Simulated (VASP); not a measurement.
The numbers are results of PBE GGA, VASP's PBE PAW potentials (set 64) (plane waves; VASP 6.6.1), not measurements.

A VASP calculation is set up with these files.

### KPOINTS
```
Automatic mesh
0
Gamma
1 1 1
0 0 0
```

**POSCAR**
```
Ga32As31S
1
   11.5222104216     0.0000000000     0.0000000000
    0.0000000000    11.5222104216    -0.0000000000
   -0.0000000000    -0.0000000000    11.5222104216
Ga As S
32 31 1
Direct
  0.5000000000   0.0000000000   0.0000000000
  0.7500000000   0.2500000000   0.0000000000
  0.7500000000   0.0000000000   0.2500000000
  0.0000000000   0.0000000000   0.0000000000
  0.2500000000   0.2500000000   0.0000000000
  0.5000000000   0.5000000000   0.0000000000
  0.7500000000   0.7500000000   0.0000000000
  0.2500000000   0.0000000000   0.2500000000
  0.5017910000   0.2543520000   0.2512100000
  0.7456170000   0.4962150000   0.2506040000
  0.5000000000   0.0000000000   0.5000000000
  0.7462370000   0.2480720000   0.4963340000
  0.7500000000   0.0000000000   0.7500000000
  0.0000000000   0.5000000000   0.0000000000
  0.2500000000   0.7500000000   0.0000000000
  0.0000000000   0.2500000000   0.2500000000
  0.2500000000   0.5000000000   0.2500000000
  0.5000000000   0.7500000000   0.2500000000
  0.0000000000   0.0000000000   0.5000000000
  0.2500000000   0.2500000000   0.5000000000
  0.4981490000   0.5003530000   0.4965860000
  0.7500000000   0.7500000000   0.5000000000
  0.2500000000   0.0000000000   0.7500000000
  0.5000000000   0.2500000000   0.7500000000
  0.7500000000   0.5000000000   0.7500000000
  0.0000000000   0.7500000000   0.2500000000
  0.0000000000   0.5000000000   0.5000000000
  0.2500000000   0.7500000000   0.5000000000
  0.0000000000   0.2500000000   0.7500000000
  0.2500000000   0.5000000000   0.7500000000
  0.5000000000   0.7500000000   0.7500000000
  0.0000000000   0.7500000000   0.7500000000
  0.6250000000   0.1250000000   0.1250000000
  0.8750000000   0.3750000000   0.1250000000
  0.8750000000   0.1250000000   0.3750000000
  0.1250000000   0.1250000000   0.1250000000
  0.3750000000   0.3750000000   0.1250000000
  0.6250000000   0.6250000000   0.1250000000
  0.8750000000   0.8750000000   0.1250000000
  0.3750000000   0.1250000000   0.3750000000
  0.8750000000   0.6250000000   0.3750000000
  0.6250000000   0.1250000000   0.6250000000
  0.8750000000   0.3750000000   0.6250000000
  0.8750000000   0.1250000000   0.8750000000
  0.1250000000   0.6250000000   0.1250000000
  0.3750000000   0.8750000000   0.1250000000
  0.1250000000   0.3750000000   0.3750000000
  0.3750000000   0.6250000000   0.3750000000
  0.6250000000   0.8750000000   0.3750000000
  0.1250000000   0.1250000000   0.6250000000
  0.3750000000   0.3750000000   0.6250000000
  0.6250000000   0.6250000000   0.6250000000
  0.8750000000   0.8750000000   0.6250000000
  0.3750000000   0.1250000000   0.8750000000
  0.6250000000   0.3750000000   0.8750000000
  0.8750000000   0.6250000000   0.8750000000
  0.1250000000   0.8750000000   0.3750000000
  0.1250000000   0.6250000000   0.6250000000
  0.3750000000   0.8750000000   0.6250000000
  0.1250000000   0.3750000000   0.8750000000
  0.3750000000   0.6250000000   0.8750000000
  0.6250000000   0.8750000000   0.8750000000
  0.1250000000   0.8750000000   0.8750000000
  0.6207370000   0.3718100000   0.3762860000
```

### INCAR
```
SYSTEM = Ga32As31S
PREC = Normal; ENCUT = 400; LREAL = Auto
LASPH = .TRUE.; ISYM = 0; NELECT = 259.0
EDIFF = 1E-5; NELM = 100; NELMIN = 4
ALGO = Fast; LMAXMIX = 4
ISMEAR = 0; SIGMA = 0.05
GGA = PE
ISPIN = 2; MAGMOM = 64*0.0156; NUPDOWN = 1
IBRION = 2; NSW = 60; ISIF = 2
EDIFFG = -0.03
LWAVE = .TRUE.; LCHARG = .FALSE.; LORBIT = 10
```

POTCAR, in this order: Ga As S (PBE.64 set). Program: vasp_gam.

Output of the run:

### OSZICAR
```
       N       E                     dE             d eps       ncg     rms          rms(c)
DAV:   1     0.158138277795E+04    0.15814E+04   -0.93909E+04   648   0.113E+03
DAV:   2    -0.542952404364E+02   -0.16357E+04   -0.15572E+04   816   0.203E+02
DAV:   3    -0.253413536132E+03   -0.19912E+03   -0.19374E+03   776   0.732E+01
DAV:   4    -0.260288959374E+03   -0.68754E+01   -0.68024E+01   744   0.142E+01
DAV:   5    -0.260464566762E+03   -0.17561E+00   -0.17482E+00   800   0.221E+00    0.222E+01
RMM:   6    -0.254564052491E+03    0.59005E+01   -0.85815E+00   648   0.403E+00    0.133E+01
RMM:   7    -0.253795719818E+03    0.76833E+00   -0.12417E+01   648   0.471E+00    0.378E+00
RMM:   8    -0.253712498731E+03    0.83221E-01   -0.91523E-01   659   0.197E+00    0.233E+00
RMM:   9    -0.253679365297E+03    0.33133E-01   -0.81795E-01   648   0.134E+00    0.768E-01
RMM:  10    -0.253648940564E+03    0.30425E-01   -0.77945E-02   649   0.551E-01    0.285E-01
RMM:  11    -0.253650850516E+03   -0.19100E-02   -0.15168E-02   654   0.211E-01    0.223E-01
RMM:  12    -0.253652701050E+03   -0.18505E-02   -0.39644E-03   654   0.125E-01    0.536E-02
RMM:  13    -0.253652756624E+03   -0.55575E-04   -0.69387E-04   702   0.413E-02    0.249E-02
RMM:  14    -0.253652776288E+03   -0.19663E-04   -0.12187E-04   620   0.197E-02    0.121E-02
RMM:  15    -0.253652787565E+03   -0.11278E-04   -0.40090E-05   466   0.113E-02    0.693E-03
RMM:  16    -0.253652787107E+03    0.45829E-06   -0.96943E-06   394   0.484E-03
   1 F= -.25365279E+03 E0= -.25364779E+03  d E =-.253653E+03  mag=     1.0000
       N       E                     dE             d eps       ncg     rms          rms(c)
DAV:   1    -0.253734672003E+03   -0.81884E-01   -0.18869E+00   720   0.248E+00    0.737E-01
RMM:   2    -0.253745074837E+03   -0.10403E-01   -0.16891E-01   652   0.704E-01    0.383E-01
RMM:   3    -0.253747064559E+03   -0.19897E-02   -0.25332E-02   679   0.291E-01    0.326E-01
RMM:   4    -0.253746991504E+03    0.73056E-04   -0.41661E-03   654   0.122E-01    0.105E-01
RMM:   5    -0.253747126003E+03   -0.13450E-03   -0.11062E-03   699   0.588E-02    0.491E-02
RMM:   6    -0.253747111635E+03    0.14368E-04   -0.31101E-04   643   0.277E-02    0.311E-02
RMM:   7    -0.253747115179E+03   -0.35440E-05   -0.10027E-04   572   0.151E-02    0.891E-03
RMM:   8    -0.253747114821E+03    0.35781E-06   -0.14866E-05   397   0.736E-03
   2 F= -.25374711E+03 E0= -.25374248E+03  d E =-.943277E-01  mag=     1.0000
       N       E                     dE             d eps       ncg     rms          rms(c)
DAV:   1    -0.253755686101E+03   -0.85709E-02   -0.46160E-01   704   0.123E+00    0.366E-01
RMM:   2    -0.253758171835E+03   -0.24857E-02   -0.40877E-02   652   0.347E-01    0.183E-01
RMM:   3    -0.253758654363E+03   -0.48253E-03   -0.61879E-03   677   0.143E-01    0.153E-01
RMM:   4    -0.253758638737E+03    0.15626E-04   -0.10187E-03   655   0.600E-02    0.472E-02
RMM:   5    -0.253758670823E+03   -0.32085E-04   -0.26882E-04   684   0.290E-02    0.237E-02
RMM:   6    -0.253758668373E+03    0.24498E-05   -0.67973E-05   504   0.133E-02
   3 F= -.25375867E+03 E0= -.25375415E+03  d E =-.105881E+00  mag=     1.0000
       N       E                     dE             d eps       ncg     rms          rms(c)
DAV:   1    -0.253767209395E+03   -0.85386E-02   -0.22555E-01   696   0.856E-01    0.240E-01
RMM:   2    -0.253768506732E+03   -0.12973E-02   -0.19219E-02   651   0.246E-01    0.841E-02
RMM:   3    -0.253768771889E+03   -0.26516E-03   -0.32730E-03   686   0.105E-01    0.839E-02
RMM:   4    -0.253768746661E+03    0.25228E-04   -0.40630E-04   666   0.407E-02    0.486E-02
RMM:   5    -0.253768753667E+03   -0.70055E-05   -0.25280E-04   652   0.254E-02    0.195E-02
RMM:   6    -0.253768748002E+03    0.56648E-05   -0.35010E-05   451   0.114E-02
   4 F= -.25376875E+03 E0= -.25376468E+03  d E =-.100796E-01  mag=     1.0000
       N       E                     dE             d eps       ncg     rms          rms(c)
DAV:   1    -0.253770298497E+03   -0.15448E-02   -0.19180E-01   688   0.789E-01    0.225E-01
RMM:   2    -0.253771432611E+03   -0.11341E-02   -0.16960E-02   651   0.230E-01    0.806E-02
RMM:   3    -0.253771675130E+03   -0.24252E-03   -0.28984E-03   684   0.983E-02    0.796E-02
RMM:   4    -0.253771657700E+03    0.17430E-04   -0.37042E-04   671   0.385E-02    0.478E-02
RMM:   5    -0.253771663093E+03   -0.53929E-05   -0.23496E-04   649   0.240E-02    0.185E-02
RMM:   6    -0.253771657711E+03    0.53820E-05   -0.30692E-05   440   0.107E-02
   5 F= -.25377166E+03 E0= -.25376795E+03  d E =-.129893E-01  mag=     1.0000
       N       E                     dE             d eps       ncg     rms          rms(c)
DAV:   1    -0.253772953337E+03   -0.12902E-02   -0.73873E-02   704   0.486E-01    0.128E-01
RMM:   2    -0.253773381812E+03   -0.42848E-03   -0.57396E-03   648   0.136E-01    0.436E-02
RMM:   3    -0.253773472704E+03   -0.90892E-04   -0.10048E-03   682   0.591E-02    0.435E-02
RMM:   4    -0.253773469487E+03    0.32173E-05   -0.12494E-04   612   0.233E-02    0.215E-02
RMM:   5    -0.253773471291E+03   -0.18040E-05   -0.47311E-05   493   0.126E-02
   6 F= -.25377347E+03 E0= -.25376975E+03  d E =-.181358E-02  mag=     1.0000
```

### OUTCAR
```
------------------------ aborting loop because EDIFF is reached ----------------------------------------
  FORCE on cell =-STRESS in cart. coord.  units (eV):
  Direction    XX          YY          ZZ          XY          YZ          ZX
  --------------------------------------------------------------------------------------
  Total       32.3157118     32.3301247     32.3400786     -0.0536373     -0.1275673     -0.0678010
  in kB       33.8467445     33.8618402     33.8722657     -0.0561785     -0.1336111     -0.0710133
  external PRESSURE =      33.8602835 kB  Pullay stress =       0.0000000 kB
  volume of cell :     1529.70
      direct lattice vectors                 reciprocal lattice vectors
    11.522210422  0.000000000  0.000000000     0.086788903  0.000000000  0.000000000
     0.000000000 11.522210422  0.000000000     0.000000000  0.086788903  0.000000000
     0.000000000  0.000000000 11.522210422     0.000000000  0.000000000  0.086788903
  FREE ENERGIE OF THE ION-ELECTRON SYSTEM (eV)
  ---------------------------------------------------
  free  energy   TOTEN  =      -253.7734712909 eV

  energy  without entropy=     -253.7660384859  energy(sigma->0) =     -253.76975489

 total charge

# of ion       s       p       d       tot
------------------------------------------
    1        1.092   1.130   0.125   2.347
    2        1.090   1.139   0.126   2.355
    3        1.090   1.139   0.126   2.355
    4        1.090   1.135   0.126   2.350
    5        1.093   1.130   0.125   2.348
    6        1.090   1.139   0.126   2.355
    7        1.093   1.129   0.125   2.346
    8        1.093   1.130   0.125   2.347
    9        1.098   1.067   0.126   2.291
   10        1.099   1.059   0.125   2.283
   11        1.090   1.139   0.126   2.355
   12        1.099   1.063   0.125   2.287
   13        1.093   1.130   0.125   2.347
   14        1.093   1.129   0.125   2.346
   15        1.090   1.135   0.126   2.350
   16        1.089   1.138   0.126   2.353
   17        1.090   1.139   0.126   2.355
   18        1.089   1.139   0.126   2.354
   19        1.093   1.130   0.125   2.347
   20        1.090   1.139   0.126   2.355
   21        1.099   1.065   0.126   2.289
   22        1.090   1.138   0.126   2.354
   23        1.090   1.135   0.126   2.351
   24        1.090   1.138   0.126   2.354
   25        1.090   1.137   0.126   2.353
   26        1.093   1.127   0.124   2.344
   27        1.090   1.138   0.126   2.353
   28        1.093   1.130   0.125   2.348
   29        1.093   1.128   0.124   2.345
   30        1.093   1.130   0.125   2.348
   31        1.093   1.130   0.125   2.347
   32        1.089   1.136   0.126   2.351
   33        1.218   1.587   0.025   2.829
   34        1.218   1.586   0.024   2.828
   35        1.218   1.586   0.025   2.829
   36        1.217   1.590   0.024   2.831
   37        1.218   1.587   0.025   2.830
   38        1.218   1.586   0.025   2.829
   39        1.217   1.590   0.024   2.831
   40        1.218   1.588   0.025   2.830
   41        1.218   1.586   0.024   2.828
   42        1.218   1.587   0.025   2.829
   43        1.218   1.587   0.025   2.829
   44        1.217   1.590   0.024   2.832
   45        1.217   1.591   0.024   2.832
   46        1.217   1.591   0.024   2.832
   47        1.227   1.588   0.024   2.839
   48        1.218   1.587   0.025   2.829
   49        1.227   1.588   0.024   2.839
   50        1.217   1.590   0.024   2.831
   51        1.218   1.587   0.025   2.830
   52        1.218   1.587   0.025   2.829
   53        1.217   1.590   0.024   2.831
   54        1.217   1.590   0.024   2.831
   55        1.227   1.588   0.024   2.839
   56        1.217   1.590   0.024   2.831
   57        1.236   1.571   0.023   2.830
   58        1.217   1.590   0.024   2.831
   59        1.217   1.591   0.024   2.832
   60        1.236   1.571   0.023   2.829
   61        1.217   1.591   0.024   2.832
   62        1.236   1.571   0.023   2.830
   63        1.227   1.586   0.024   2.836
   64        1.367   2.344   0.000   3.710
--------------------------------------------------
tot         74.140  87.535   4.765 166.440

 magnetization (x)

# of ion       s       p       d       tot
------------------------------------------
    1        0.005   0.003   0.001   0.009
    2        0.014   0.002   0.000   0.017
    3        0.015   0.002   0.000   0.017
    4        0.010   0.002   0.000   0.012
    5        0.005   0.003   0.001   0.009
    6        0.014   0.002   0.000   0.016
    7        0.005   0.003   0.001   0.009
    8        0.005   0.003   0.001   0.009
    9        0.007   0.011   0.000   0.018
   10        0.008   0.011   0.000   0.019
   11        0.014   0.002   0.000   0.016
   12        0.007   0.012   0.000   0.019
   13        0.005   0.003   0.001   0.009
   14        0.005   0.003   0.001   0.009
   15        0.010   0.002   0.000   0.013
   16        0.014   0.002   0.000   0.016
   17        0.015   0.002   0.000   0.017
...
```
(Selected blocks of OUTCAR.)

File CONTCAR:
```
Ga32As31S
   1.00000000000000
    11.5222104216000005    0.0000000000000000    0.0000000000000000
     0.0000000000000000   11.5222104216000005    0.0000000000000000
     0.0000000000000000    0.0000000000000000   11.5222104216000005
  Ga              As              S
    32    31     1
Direct
     0.4995492913428933    0.0003798670555502    0.0003211172705820
     0.7498572306159490    0.2500233678939168    0.9993820403679040
     0.7496720307582039    0.9993432673706816    0.2499660056136668
     0.0001579367346046    0.9998670262885089    0.9998269854675569
     0.2501149866774637    0.2493454845260271    0.0001091408878967
     0.5001565104662244    0.5000257557220820    0.9991424030817543
     0.7506410254341058    0.7497243849498293    0.0002285437660612
     0.2502966918433977    0.0003075811102202    0.2496035284692681
     0.4980466880428536    0.2489257185171086    0.2482102669142993
     0.7494258826010726    0.4996812635987883    0.2493142118282325
     0.4999213553925863    0.9993523630845783    0.4996076402931509
     0.7503982703286096    0.2475391655619441    0.5007661842353741
     0.7506568558686583    0.0000191847928067    0.7499712840916276
     0.9996521763275084    0.5006161194081034    0.0002974155317054
     0.2498828278370402    0.7501586018086120    0.9998302820672161
     0.0006043625263213    0.2503365497313466    0.2500929131116434
     0.2489611482532151    0.4997385641141177    0.2499973779915282
     0.5003827361386343    0.7509038437804831    0.2499327459420199
     0.9998702650077264    0.0001328489423454    0.5006595928493770
     0.2494511214904610    0.2500631603526313    0.4997376560340874
     0.4973666497583408    0.5019256536508910    0.5011498476181504
     0.7498855723455180    0.7502130542325863    0.4996771097016817
     0.2498273050566095    0.9998476238773121    0.7501513104326648
     0.5001653351370475    0.2504504658865028    0.7505787984724425
     0.7498051474409492    0.4995219707744153    0.7500255689498206
     0.9993674125824062    0.7493899662485006    0.2496683434987640
     0.9999759266487749    0.4997006039872908    0.4997893664207892
     0.2498976777534702    0.7500628581381670    0.5007213348582472
     0.9994155565249248    0.2497547955834534    0.7494135252108648
     0.2500984074848400    0.5005022589867689    0.7498843507363959
     0.4996241552981570    0.7496659450754181    0.7496373253803746
     0.0001939884447679    0.7501696147228253    0.7501595750577982
     0.6253664541910899    0.1256829897013573    0.1255619081465184
     0.8742110333868156    0.3745313776808193    0.1256211486570154
     0.8745711430146608    0.1252829383396930    0.3743189899544896
     0.1250389611161815    0.1249838654941474    0.1250262512824341
     0.3752437359762418    0.3756923909281976    0.1251606022660322
     0.6244965088617415    0.6243575151160454    0.1255261723823896
     0.8750175293277486    0.8749381978648504    0.1249508767357598
     0.3755302127669906    0.1256126771702152    0.3753222238915541
     0.8737283047955788    0.6237202646141337    0.3751108588232689
     0.6242456001618971    0.1251154086822354    0.6247075800194352
     0.8737576143381592    0.3749277030683061    0.6236981861285893
     0.8750582726179272    0.1249993910745150    0.8749038699168328
     0.1248560764538512    0.6250820844284328    0.1249374403192552
     0.3749875557763870    0.8751485549004016    0.1249446566293838
     0.1249460362637612    0.3750123066910860    0.3751267092706205
     0.3750062649722667    0.6249774825070125    0.3741168040506975
     0.6250687601691836    0.8750256652726526    0.3750483749594135
     0.1249720751111658    0.1250360361254260    0.6250154097881983
     0.3752564442431435    0.3745661854377061    0.6245330901748934
     0.6252371389126001    0.6243440539072914    0.6242363109431823
     0.8749933019336178    0.8749180630929929    0.6249524654850129
     0.3750378652326631    0.1250428755987637    0.8749602819924998
     0.6250926521106435    0.3750389961623056    0.8749957116911142
     0.8749471617394942    0.6249016802078284    0.8748228273156834
     0.1248391710411829    0.8749746541849098    0.3749952107699532
     0.1248593104442774    0.6248936078856150    0.6249800246348676
     0.3749606620848238    0.8749775235578922    0.6250085472081894
     0.1248125256529750    0.3749929845092382    0.8749897453146728
     0.3749551120751636    0.6250784113367751    0.8748454728528923
     0.6249782044500106    0.8749426808063137    0.8750840949347238
     0.1250257256389677    0.8750108017281421    0.8750346311074725
     0.6231110569754500    0.3743037021508768    0.3756297302000103
```

The cell is charged, with a uniform compensating background. Its total energy and pressure therefore depend on the arbitrary zero of the average potential and include the interaction with periodic images, so the large pressure printed here isn't a physical pressure of the doped crystal. The supercell is sampled at Γ alone, which is coarse: total energies, pressure and levels can be off, energies of defects by several tenths of an eV.

The cell is a supercell with a defect, built from GaAs (zinc blende): S_As, charge -2. Sulphur on an arsenic site is a donor, so the added electrons go into conduction-band states of the host, spread over the cell (see the small moments on many atoms), and not into a level bound to the defect. The run therefore doesn't show that an isolated S_As can hold this charge.
